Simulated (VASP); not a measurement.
VASP runs on Ba2Zn (space group I4/mmm) share one base input (PBEsol GGA, plane waves, VASP's PBE PAW potentials (set 64)) and change the settings named in each case.

INCAR:
```
ALGO  =  Normal
EDIFF  =  1E-6
ENCUT  =  300
GGA  =  PS
ISIF  =  2
ISMEAR  =  0
LASPH  =  .TRUE.
LCHARG  =  .FALSE.
LMAXMIX  =  4
LREAL  =  .FALSE.
LWAVE  =  .FALSE.
NELM  =  100
PREC  =  Accurate
SIGMA  =  0.2
SYSTEM  =  Ba2Zn
```

### KPOINTS
```
Automatic mesh
0
Gamma
8 8 8
0 0 0
```

### POSCAR
```
Ba2Zn
15.232240
 -0.1362537618   0.1362537618   0.5000000000
  0.1362537618  -0.1362537618   0.5000000000
  0.1362537618   0.1362537618  -0.5000000000
Ba Zn
2 1
Cart
  0.0000000000  -0.0000000000   0.6259800000
  0.0000000000  -0.0000000000   0.3740200000
  0.0000000000   0.0000000000   0.0000000000
```

POTCAR, in this order: Ba_sv Zn (PBE.64 set). Program: vasp_std.

| change | E(σ→0) (eV/atom) | pressure (GPa) | −TS (eV) |
|---|---|---|---|
| base run | -2.0617 | -1.05 | -0.0643 |
| GGA removed, POTCAR Ba_sv Zn (LDA.64 set) | -2.2077 | -1.97 | -0.0652 |
| GGA_COMPAT = .FALSE., LNONCOLLINEAR = .TRUE., LSORBIT = .TRUE., MAGMOM = 0.0 0.0 0.0 0.0 0.0 0.0 0.0 0.0 0.0, program vasp_ncl | -2.1962 | [?] | [?] |
| KPOINTS 6×6×6 Γ-centred mesh | -2.0634 | -1.02 | -0.0588 |

**Question.** Fill in the missing entries.

**Answer.** 
- GGA_COMPAT = .FALSE., LNONCOLLINEAR = .TRUE., LSORBIT = .TRUE., MAGMOM = 0.0 0.0 0.0 0.0 0.0 0.0 0.0 0.0 0.0, program vasp_ncl, pressure (GPa): -1.06
- GGA_COMPAT = .FALSE., LNONCOLLINEAR = .TRUE., LSORBIT = .TRUE., MAGMOM = 0.0 0.0 0.0 0.0 0.0 0.0 0.0 0.0 0.0, program vasp_ncl, −TS (eV): -0.0644

Energies of different potentials or functionals have different zeros.  Unless said otherwise, spin-orbit coupling is left out, though it shifts the bands of the heavy elements here. At 300 eV the pressure can carry a Pulay error.

Left out are runs that ran out of time, are held back, or changed the cell or the kind of run, fixed moments of cells without a moment, rows past the twelfth, gaps on odd meshes, pressures of charged cells and columns that move by less than the noise.

The structure comes from a computed database's Ba2Zn entry (I4/mmm); how it stands against other phases isn't given here. The cell was not relaxed at this level.
